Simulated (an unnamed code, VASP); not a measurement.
## Cross-check of MoS2 between VASP and the unnamed code

Aim: how closely do two programs agree when they are given the same cell, functional and k mesh? The cell is taken from a series of runs on this material, whose earlier steps may have relaxed, scaled, displaced or heated it; both programs get it as it stands.

Calculated with the unnamed code; plane waves, with VASP 6.6.1 beside it; PBEsol.

## (1) The structure

The cell holds 3 atoms: 1 Mo and 2 S. Its edges and angles: a = 3.141 Å, b = 3.094 Å, c = 30.000 Å, α = 90.0°, β = 90.0°, γ = 120.5°. Vacuum lies along c.

## (2) the unnamed code: zone-centre phonons, PBEsol

The unnamed code runs on its PAW soft_1 files.

Second derivatives magnify differences that forces hide, and they need a tight electronic threshold.

input.yaml

```yaml
crystal:
  lattice:
    - [3.1406000642, 0.0, 0.0]
    - [-1.5703000321, 2.6654426499, 0.0]
    - [0.0, 0.0, 30.0]
  atoms:
    - { symbol: Mo, position: [0.3324740884, 0.6649481769, 0.3333333333] }
    - { symbol: S, position: [0.6670962891, 0.3341925783, 0.3856469332] }
    - { symbol: S, position: [0.6670962891, 0.3341925783, 0.2810197335] }
  periodic: [true, true, false]
kpoints:
  mp_grid: { grid: [12, 12, 1] }
hamiltonian:
  xc: pbesol
  pseudopotentials: { kind: paw, paw: { folder: soft_1 }, xc_functional: pbe }
scf:
  occupations: { method: fixed }
output:
  eigenvalues: true
phonons:
  method: dfpt
```

Run with:

```
> dft run input.yaml --threads 4 --pin off --max-ram 16384MiB --backend cpu --events-out ev --progress --plain --runs-dir out
```

Numbers of over 12 decimals in the logs are rounded to 6 here.

The log of the run:

```text
zone centre: on kpoints.mp_grid the ground state, and the responses unless they are solved on pairs of k-points, stand on 43 of the mesh's 144 k-points, reduced under 2 symmetry operations, with k and −k counted as one. Each operation leaves every solved displacement unchanged or reverses it
Engine: dft, x86_64-unknown-linux-gnu
Pseudopotentials: kind: paw
Pseudopotential: Mo, paw, valence charge 14, recommended cutoff 420 eV (normal), soft_1/Mo.paw
Pseudopotential: S, paw, valence charge 6, recommended cutoff 420 eV (normal), soft_1/S.paw
Functional definition: PBEsol
  exchange = pbesol_x
  correlation = pbesol_c
Crystal: 3 atoms, lattice volume = 251.133 Å³
Basis set: ecut = 420 eV, 4881 PW (Γ), exchange–correlation on 48×48×432 points (8 copies of the dense FFT grid, shifted against one another)
Bands: 17, of which v1, the nominal top of the filled ones, is band 13 counted from 1 (12 counted from 0)
Symmetry: 4 space group operations
k-points: 43 of 144 (irreducible under 2 space group operations, time reversal used)
Non-local potential: Mo, projectors of the file, l = 0: 3, l = 1: 2, l = 2: 2, l = 3: 1
Non-local potential: S, projectors of the file, l = 0: 2, l = 1: 2, l = 2: 1
PAW form: soft (Blöchl's): semilocal exchange-correlation on the pseudo side does not see the compensation charge
PAW frozen core: Mo, regenerated for the run's functional, and the local potential with it (the file was generated under x = pbe(κ = 0.804, μ = 0.219515), c = pbe(β = 0.066725))
PAW frozen core: S, regenerated for the run's functional, and the local potential with it (the file was generated under x = pbe(κ = 0.804, μ = 0.219515), c = pbe(β = 0.066725))
PAW one-centre angular grid: Mo, 590 points (default); XC on 64 Gauss nodes
PAW one-centre angular grid: S, 110 points (default); XC on 64 Gauss nodes
Initial density: superposition of atomic densities (neutral atoms: chi_scale 0, normalization atom)
Initial wavefunctions: pseudopotential atomic-orbital guess
Functional: x = pbesol(κ = 0.804, μ = 0.123457), c = pbesol(β = 0.046)
SCF iter   1: F=—  HF=-6671.541841 eV  |F-HF|=—  |Δ(HF+E_count)|=         —  Δρ=3.91e-2  dr2=5.47e0  ethr=3.10e-3  ⟨swp⟩=7.5  Hψ=5356  notcnv=0  defer=61
preconditioner: auto → none  [insulator: Δε(μ)=1.810 eV  Ē_g=9.066 eV  n_scr=16 (ndim 8)  ℏωp=9.9 eV  f_vac=0.758  ε∞_Penn≈2.2]
SCF iter   2: F=—  HF=-6672.347539 eV  |F-HF|=—  |Δ(HF+E_count)|=   8.06e-1  Δρ=4.87e-2  dr2=1.70e1  ethr=3.10e-3  ⟨swp⟩=5.7  Hψ=2933  notcnv=0  defer=80  recentre
SCF iter   3: F=—  HF=-6670.475889 eV  |F-HF|=—  |Δ(HF+E_count)|=    1.87e0  Δρ=2.05e-2  dr2=1.66e0  ethr=3.10e-3  ⟨swp⟩=6.0  Hψ=2754  notcnv=0  defer=71
SCF iter   4: F=—  HF=-6670.165805 eV  |F-HF|=—  |Δ(HF+E_count)|=   3.10e-1  Δρ=5.48e-3  dr2=3.33e-2  ethr=3.10e-3  ⟨swp⟩=4.1  Hψ=2032  notcnv=0  defer=73
SCF iter   5: F=—  HF=-6670.160969 eV  |F-HF|=—  |Δ(HF+E_count)|=   4.84e-3  Δρ=1.72e-3  dr2=1.34e-2  ethr=1.28e-4  ⟨swp⟩=4.1  Hψ=1855  notcnv=0  defer=86
SCF iter   6: F=—  HF=-6670.158562 eV  |F-HF|=—  |Δ(HF+E_count)|=   2.41e-3  Δρ=2.50e-4  dr2=1.09e-4  ethr=5.15e-5  ⟨swp⟩=3.6  Hψ=1492  notcnv=0  defer=86
SCF iter   7: F=—  HF=-6670.158557 eV  |F-HF|=—  |Δ(HF+E_count)|=   4.92e-6  Δρ=3.62e-5  dr2=3.28e-6  ethr=4.18e-7  ⟨swp⟩=4.1  Hψ=1944  notcnv=0  defer=86
SCF iter   8: F=—  HF=-6670.158552 eV  |F-HF|=—  |Δ(HF+E_count)|=   5.14e-6  Δρ=1.22e-5  dr2=2.76e-7  ethr=1.26e-8  ⟨swp⟩=4.0  Hψ=1801  notcnv=0  defer=86
SCF iter   9: F=—  HF=-6670.158547 eV  |F-HF|=—  |Δ(HF+E_count)|=   4.75e-6  Δρ=1.51e-6  dr2=8.94e-9  ethr=1.06e-9  ⟨swp⟩=3.4  Hψ=1473  notcnv=0  defer=84
SCF iter  10: F=-6670.158547 eV  HF=-6670.158547 eV  |F-HF|=1.36e-11  |Δ(HF+E_count)|=  3.38e-10  Δρ=2.38e-7  dr2=9.73e-11  ethr=1.00e-12  ⟨swp⟩=21.0  Hψ=10896  notcnv=0
SCF 1 converged in 10 iterations: F = -6670.158547 eV  dr2 = 9.73e-11
  greatest PAW one-centre occupation: 0.999 electrons in one spin orbital (limit 2), on the Mo atom at site 0 (counted from 0), in its partial waves of l = 0
DFPT response loops at Γ: preconditioner auto → none (the input reference at scf.mixing.eps_inf says where Resta's filter doesn't serve); β = 0.50; Broyden in place of MSR1
SCF converged after 10 iterations
Free energy (F): -6670.158547 eV
Harris-Foulkes:  -6670.158547 eV  (|F-HF|=1.36e-11)
Internal energy: -6670.158547 eV  (E = F + TS)
E sigma→0 (E₀):  -6670.158547 eV
Fermi energy:    -5.917718 eV
--- Per-component energies (eV) ---
  E_band       = -576.151739
  E_kinetic    = 636.098614
  E_local      = -46118.277820  (includes V_loc(G=0)·N_el)
  E_nonlocal   = 219.161190
  E_hartree    = 22626.345381
  E_xc         = -352.383753
  E_vxc        = -385.875853  (∫ρ·V_xc dr)
  E_paw        = -4338.710126  (= ΣΔE_a)
  E_vpaw       = -179.949182  (= ΣTr[D̂ρ^β])
  E_aug_tail   = 0.000041  (compensation charges beyond the density's cutoff)
  E_ewald      = 20657.274727
  E_core_change = 0.333199  (= ΣΔE_core)
  E_smearing   = -0.000000  (= −TS)
  E_closure    = 0.000000  (closes the sum)
  Σ components = -6670.158547   (vs F -6670.158547, Δ=0.00e0)
--- Band table (eV; the first three rows and the last of 43) ---
  k-point 0: bands = [... 9 lower, -7.9034, -7.3795, -7.2357, -6.1328, -3.0102, -2.8948, -2.8017, -2.6109]
  k-point 1: bands = [... 9 lower, -8.2968, -7.5698, -7.0141, -6.1575, -3.0732, -2.9485, -2.9360, -2.8102]
  k-point 2: bands = [... 9 lower, -8.1411, -8.0118, -6.9832, -6.3240, -3.5170, -3.2363, -3.1841, -2.3667]
  k-point 42: bands = [... 9 lower, -9.2989, -9.0088, -7.6438, -6.3721, -3.6491, -2.9324, -2.7771, -1.0404]
--- Phonons (Γ-DFPT): 6 representative perturbations + reference, on 43 of 144 k-points (Σ response iterations 29) ---
  k mesh reduced under 2 symmetry operations, with k and −k counted as one. Each operation leaves every solved displacement unchanged or reverses it
  ASR residual: 5.652e-4 → 0.000e0 eV/Å²; symmetrization residual: 1.061e-5 eV/Å²
  ASR residual per site (eV/Å²): 5.65e-4 8.67e-5 8.67e-5
  Γ frequencies (cm⁻¹): 0.00 0.00 0.00 286.77 289.16 388.16 392.20 408.94 476.31
  non-analytic LO–TO correction: not included (Born effective charges unavailable; polar crystals: no LO–TO splitting at Γ)
```

Wall time 28 s (4 threads of Intel Xeon Platinum 8488C (Sapphire Rapids), shared host); peak memory 1.1 GiB.

## (3) VASP: zone-centre phonons, PBEsol

The same cell, functional and mesh now go to VASP, with its own data sets.

Lines of VASP's logs that name or quote its potential files are left out.

INCAR

```
SYSTEM = MoS2
PREC = Accurate
ENCUT = 500
EDIFF = 1E-08
NELM = 120
ISMEAR = 0
SIGMA = 0.01
LREAL = .FALSE.
ALGO = Normal
GGA = PS
NBANDS = 19
LASPH = .TRUE.
LORBIT = 11
LWAVE = .FALSE.
LCHARG = .FALSE.
ISIF = 2
IBRION = 8
GGA_COMPAT = .FALSE.
EFERMI = MIDGAP
NELMDL = -8
KPAR = 2
```

POSCAR

```
MoS2
1.0
    3.1406000642      0.0000000000      0.0000000000
   -1.5703000321      2.6654426499      0.0000000000
    0.0000000000      0.0000000000     30.0000000000
Mo S
1 2
Direct
    0.3324740884      0.6649481769      0.3333333333
    0.6670962891      0.3341925783      0.3856469331
    0.6670962891      0.3341925783      0.2810197334
```

KPOINTS

```
Automatic mesh
0
Gamma
12 12 1
0 0 0
```

Potentials, in the order of the species: Mo_sv and S (PBE family, release 64).

Run with:

```
> mpirun -np 2 vasp_std
```

The log of the run:

```text
[banner, memory and clock lines left out]
running    2 mpi-ranks, on    1 nodes
 distrk:  each k-point on    1 cores,    2 groups
 distr:  one band on    1 cores,    1 groups

 POSCAR found type information on POSCAR MoS
 POSCAR found :  2 types and       3 ions
|                                                                             |
|               ----> ADVICE to this user running VASP <----                  |
|                                                                             |
|     You enforced a specific xc type in the INCAR file but a different       |
|     [... a line on the potential file left out ...]
|     I HOPE YOU KNOW WHAT YOU ARE DOING!                                     |
|                                                                             |

 LDA part: xc-table for (Slater+PW92), standard interpolation
 POSCAR, INCAR and KPOINTS ok, starting setup
 FFT: planning ... GRIDC
 FFT: planning ... GRID_SOFT
 FFT: planning ... GRID
 WAVECAR not read
 entering main loop
       N       E                     dE             d eps       ncg     rms          rms(c)
DAV:   1     0.149644321554E+03    0.14964E+03   -0.12815E+04  2306   0.100E+03
DAV:   2    -0.121523393676E+02   -0.16180E+03   -0.15813E+03  2345   0.216E+02
DAV:   3    -0.246775670652E+02   -0.12525E+02   -0.12478E+02  2247   0.564E+01
DAV:   4    -0.248318130753E+02   -0.15425E+00   -0.15386E+00  2176   0.701E+00
DAV:   5    -0.248348802026E+02   -0.30671E-02   -0.30667E-02  2145   0.939E-01
DAV:   6    -0.248349942292E+02   -0.11403E-03   -0.11402E-03  2236   0.164E-01
DAV:   7    -0.248349995921E+02   -0.53629E-05   -0.53627E-05  2193   0.307E-02
DAV:   8    -0.248349998930E+02   -0.30083E-06   -0.30076E-06  2247   0.668E-03    0.267E+01
DAV:   9    -0.237680062274E+02    0.10670E+01   -0.93342E+00  1749   0.195E+01    0.909E+00
DAV:  10    -0.236245256052E+02    0.14348E+00   -0.48470E+00  1790   0.127E+01    0.625E+00
DAV:  11    -0.234126255572E+02    0.21190E+00   -0.11190E+00  1823   0.655E+00    0.168E+00
DAV:  12    -0.234129653395E+02   -0.33978E-03   -0.42599E-02  2010   0.126E+00    0.962E-01
DAV:  13    -0.234082868660E+02    0.46785E-02   -0.23471E-02  1853   0.101E+00    0.124E-01
DAV:  14    -0.234080093102E+02    0.27756E-03   -0.86586E-04  1870   0.207E-01    0.604E-02
[...]
DAV:  23    -0.234085908039E+02   -0.94354E-05   -0.29097E-07  1752   0.166E-03    0.376E-04
DAV:  24    -0.234085952188E+02   -0.44149E-05   -0.10450E-07  1952   0.750E-04    0.376E-04
DAV:  25    -0.234085975017E+02   -0.22829E-05   -0.38749E-08  1792   0.461E-04    0.329E-04
DAV:  26    -0.234085983571E+02   -0.85539E-06   -0.91649E-09  1734   0.403E-04    0.124E-04
DAV:  27    -0.234085985733E+02   -0.21614E-06   -0.36566E-10  1511   0.112E-04    0.831E-05
DAV:  28    -0.234085986324E+02   -0.59192E-07    0.43352E-10  1248   0.710E-05    0.344E-05
DAV:  29    -0.234085986485E+02   -0.16007E-07    0.60422E-10  1159   0.313E-05    0.105E-05
DAV:  30    -0.234085986501E+02   -0.16134E-08    0.68490E-10  1057   0.151E-05
   1 F= -.23408599E+02 E0= -.23408599E+02  d E =0.000000E+00
 Linear response reoptimize wavefunctions to high precision
DAV:   1    -0.234085986510E+02   -0.89767E-09    0.67523E-10  1141   0.969E-06
DAV:   2    -0.234085986509E+02    0.21828E-10    0.68267E-10  1150   0.327E-06
 Linear response DOF=           6
 Linear response progress:
  Degree of freedom:   1/  6
       N       E                     dE             d eps       ncg     rms          rms(c)
RMM:   1    -0.767685103931E+00   -0.76769E+00    0.36476E+00  3089   0.202E+01
RMM:   2    -0.563597683899E+00    0.20409E+00   -0.27362E-01  4237   0.350E+00    0.193E-01
RMM:   3    -0.562570767105E+00    0.10269E-02   -0.80609E-03  5339   0.534E-01    0.107E-01
RMM:   4    -0.561318192874E+00    0.12526E-02   -0.83934E-04  6134   0.179E-01    0.352E-02
RMM:   5    -0.561157485014E+00    0.16071E-03   -0.81963E-05  6407   0.525E-02    0.720E-03
RMM:   6    -0.561234530075E+00   -0.77045E-04   -0.78818E-06  5839   0.176E-02    0.194E-03
RMM:   7    -0.561262047902E+00   -0.27518E-04   -0.84305E-06  6218   0.700E-03    0.109E-03
[...]
RMM:  12    -0.561271814920E+00   -0.45694E-06   -0.29195E-07  6572   0.279E-04    0.913E-06
RMM:  13    -0.561272009489E+00   -0.19457E-06    0.93376E-08  6659   0.171E-04    0.334E-06
RMM:  14    -0.561272059829E+00   -0.50340E-07    0.87137E-08  6749   0.113E-04    0.291E-06
RMM:  15    -0.561272178877E+00   -0.11905E-06    0.18053E-07  6180   0.867E-05    0.703E-07
RMM:  16    -0.561272138502E+00    0.40375E-07    0.11992E-07  5696   0.662E-05    0.270E-06
RMM:  17    -0.561272141314E+00   -0.28122E-08   -0.23655E-08  5249   0.551E-05    0.354E-06
 first order change of Fermi-energy   0.58354E-03
 force on displaced ion       1 direction 1 : -21.291  -0.006   0.000
 Linear response progress:
  Degree of freedom:   2/  6
       N       E                     dE             d eps       ncg     rms          rms(c)
RMM:   1    -0.763235709903E+00   -0.76324E+00    0.37064E+00  1796   0.203E+01
RMM:   2    -0.560118494016E+00    0.20312E+00   -0.27506E-01  2463   0.349E+00    0.197E-01
RMM:   3    -0.558979819951E+00    0.11387E-02   -0.72583E-03  3071   0.533E-01    0.107E-01
RMM:   4    -0.557727551599E+00    0.12523E-02   -0.94832E-04  3486   0.183E-01    0.361E-02
[...]
RMM:   8    -0.768761879196E+00    0.26482E-06   -0.14429E-06  3291   0.212E-03    0.574E-04
RMM:   9    -0.768760856072E+00    0.10231E-05   -0.12517E-06  3421   0.103E-03    0.221E-04
RMM:  10    -0.768762103560E+00   -0.12475E-05    0.59625E-07  3279   0.541E-04    0.146E-04
RMM:  11    -0.768762260784E+00   -0.15722E-06   -0.23472E-07  3279   0.356E-04    0.578E-05
RMM:  12    -0.768761738775E+00    0.52201E-06   -0.27400E-07  3083   0.274E-04    0.320E-05
RMM:  13    -0.768761914539E+00   -0.17576E-06   -0.10736E-06  3251   0.174E-04    0.179E-05
RMM:  14    -0.768762129329E+00   -0.21479E-06   -0.13022E-07  3095   0.144E-04    0.165E-05
RMM:  15    -0.768762082461E+00    0.46869E-07   -0.11172E-07  3392   0.829E-05    0.373E-06
RMM:  16    -0.768762082807E+00   -0.34614E-09    0.29538E-07  3144   0.849E-05    0.340E-06
RMM:  17    -0.768762064391E+00    0.18416E-07    0.24166E-07  3093   0.763E-05    0.172E-06
RMM:  18    -0.768762077296E+00   -0.12906E-07    0.24265E-07  3138   0.684E-05    0.926E-07
RMM:  19    -0.768762077998E+00   -0.70177E-09    0.36628E-07  3071   0.610E-05    0.696E-07
RMM:  20    -0.768762082476E+00   -0.44783E-08   -0.57967E-07  3012   0.576E-05    0.427E-07
RMM:  21    -0.768762086328E+00   -0.38518E-08    0.11911E-06  3000   0.562E-05    0.241E-07
RMM:  22    -0.768762085365E+00    0.96281E-09   -0.30922E-07  2932   0.544E-05    0.117E-07
RMM:  23    -0.768762088628E+00   -0.32621E-08    0.15722E-06  2712   0.538E-05    0.960E-08
 first order change of Fermi-energy  -0.54059E-03
 force on displaced ion       1 direction 3 :  -0.000  -0.009 -32.060
 Linear response progress:
  Degree of freedom:   4/  6
       N       E                     dE             d eps       ncg     rms          rms(c)
RMM:   1    -0.104569565963E+00   -0.10457E+00   -0.12726E-01  6951   0.177E+00
RMM:   2    -0.903559410337E-01    0.14214E-01   -0.11380E-02  4729   0.552E-01    0.125E-01
RMM:   3    -0.907101825798E-01   -0.35424E-03   -0.46628E-04  4847   0.123E-01    0.710E-02
RMM:   4    -0.909640986531E-01   -0.25392E-03   -0.68171E-05  4912   0.496E-02    0.140E-02
RMM:   5    -0.909463414519E-01    0.17757E-04   -0.34575E-06  5226   0.108E-02    0.581E-03
RMM:   6    -0.909249901867E-01    0.21351E-04   -0.55366E-07  5080   0.399E-03    0.187E-03
RMM:   7    -0.909346868467E-01   -0.96967E-05   -0.11714E-07  5030   0.140E-03    0.538E-04
RMM:   8    -0.909345345288E-01    0.15232E-06    0.31401E-08  5288   0.374E-04    0.187E-04
RMM:   9    -0.909341730261E-01    0.36150E-06    0.54162E-08  5190   0.122E-04    0.852E-05
RMM:  10    -0.909335797226E-01    0.59330E-06    0.39919E-09  4956   0.115E-04    0.123E-05
RMM:  11    -0.909336836409E-01   -0.10392E-06   -0.19292E-08  5488   0.617E-05    0.493E-06
RMM:  12    -0.909337199971E-01   -0.36356E-07    0.22365E-08  5300   0.498E-05    0.115E-06
RMM:  13    -0.909337207572E-01   -0.76006E-09    0.64758E-09  5208   0.460E-05    0.561E-07
 first order change of Fermi-energy  -0.25861E-03
 force on displaced ion       2 direction 1 : -10.146   0.001  -0.001
 Linear response progress:
  Degree of freedom:   5/  6
       N       E                     dE             d eps       ncg     rms          rms(c)
RMM:   1    -0.103308682364E+00   -0.10331E+00   -0.12436E-01  4010   0.177E+00
RMM:   2    -0.895505451948E-01    0.13758E-01   -0.11292E-02  2728   0.545E-01    0.124E-01
RMM:   3    -0.898963050046E-01   -0.34576E-03   -0.47357E-04  2796   0.122E-01    0.711E-02
RMM:   4    -0.901517196606E-01   -0.25541E-03   -0.67819E-05  2849   0.494E-02    0.138E-02
RMM:   5    -0.901336594240E-01    0.18060E-04   -0.42995E-06  2834   0.125E-02    0.749E-03
RMM:   6    -0.901170231241E-01    0.16636E-04   -0.12146E-06  2674   0.629E-03    0.303E-03
RMM:   7    -0.901117860269E-01    0.52371E-05   -0.15045E-07  3005   0.249E-03    0.138E-03
RMM:   8    -0.901198193446E-01   -0.80333E-05   -0.81147E-08  2849   0.111E-03    0.335E-04
RMM:   9    -0.901196155612E-01    0.20378E-06   -0.11329E-10  3021   0.278E-04    0.726E-05
RMM:  10    -0.901190540347E-01    0.56153E-06    0.32726E-09  2939   0.117E-04    0.259E-05
RMM:  11    -0.901188014733E-01    0.25256E-06   -0.38548E-08  3078   0.809E-05    0.983E-06
RMM:  12    -0.901189075591E-01   -0.10609E-06   -0.35533E-08  2975   0.538E-05    0.355E-06
RMM:  13    -0.901188845474E-01    0.23012E-07   -0.70712E-08  3050   0.465E-05    0.138E-06
RMM:  14    -0.901188917824E-01   -0.72350E-08    0.84567E-10  2731   0.429E-05    0.874E-07
 first order change of Fermi-energy  -0.15229E+00
 force on displaced ion       2 direction 2 :   0.000 -10.370  -0.303
 Linear response progress:
  Degree of freedom:   6/  6
       N       E                     dE             d eps       ncg     rms          rms(c)
RMM:   1    -0.177400807065E+00   -0.17740E+00   -0.12284E-01  4102   0.190E+00
RMM:   2    -0.159610065575E+00    0.17791E-01   -0.14480E-02  2775   0.610E-01    0.378E-01
RMM:   3    -0.159718728750E+00   -0.10866E-03   -0.10782E-03  2625   0.184E-01    0.279E-01
RMM:   4    -0.159948156496E+00   -0.22943E-03   -0.48259E-04  2577   0.128E-01    0.637E-02
RMM:   5    -0.159874336114E+00    0.73820E-04   -0.21985E-04  2548   0.887E-02    0.295E-02
RMM:   6    -0.159887337850E+00   -0.13002E-04   -0.11650E-05  2730   0.218E-02    0.620E-03
RMM:   7    -0.159888009213E+00   -0.67136E-06   -0.63105E-07  2961   0.580E-03    0.318E-03
RMM:   8    -0.159890753688E+00   -0.27445E-05   -0.58869E-08  2883   0.135E-03    0.144E-03
RMM:   9    -0.159894657427E+00   -0.39037E-05   -0.57364E-08  2812   0.764E-04    0.601E-04
RMM:  10    -0.159897708370E+00   -0.30509E-05   -0.59448E-08  2953   0.441E-04    0.182E-04
RMM:  11    -0.159900051490E+00   -0.23431E-05   -0.77790E-08  2850   0.468E-04    0.211E-04
RMM:  12    -0.159901595099E+00   -0.15436E-05   -0.65811E-08  2944   0.286E-04    0.688E-05
RMM:  13    -0.159902706114E+00   -0.11110E-05   -0.10872E-07  2998   0.191E-04    0.452E-05
RMM:  14    -0.159902804653E+00   -0.98540E-07   -0.52119E-08  3038   0.139E-04    0.320E-05
RMM:  15    -0.159902831549E+00   -0.26895E-07   -0.47823E-08  3124   0.125E-04    0.156E-05
RMM:  16    -0.159902878821E+00   -0.47272E-07   -0.12624E-07  3167   0.809E-05    0.746E-06
RMM:  17    -0.159902889860E+00   -0.11039E-07   -0.38685E-08  3064   0.625E-05    0.540E-06
RMM:  18    -0.159902884134E+00    0.57260E-08   -0.55982E-08  3129   0.583E-05    0.265E-06
 first order change of Fermi-energy  -0.23787E+00
 force on displaced ion       2 direction 3 :   0.000  -0.308 -17.803
 Linear response finished
```

(Continued in part 2 of 2.)

[Lines on the potential files, build, host, timing and source positions are cut from VASP's logs without a mark.]

[Logs are printed without paths, hosts, clocks, repeated set-up lines and the standing remarks that a program may print on its own settings, such as how far it seeks lower states.]

[Hosts, paths, dates, database ids (printed as entryN), source tags and the programs' standing remarks are cut or masked in the printed files.]

[VASP runs that did not converge can be left out without a line of their own.]
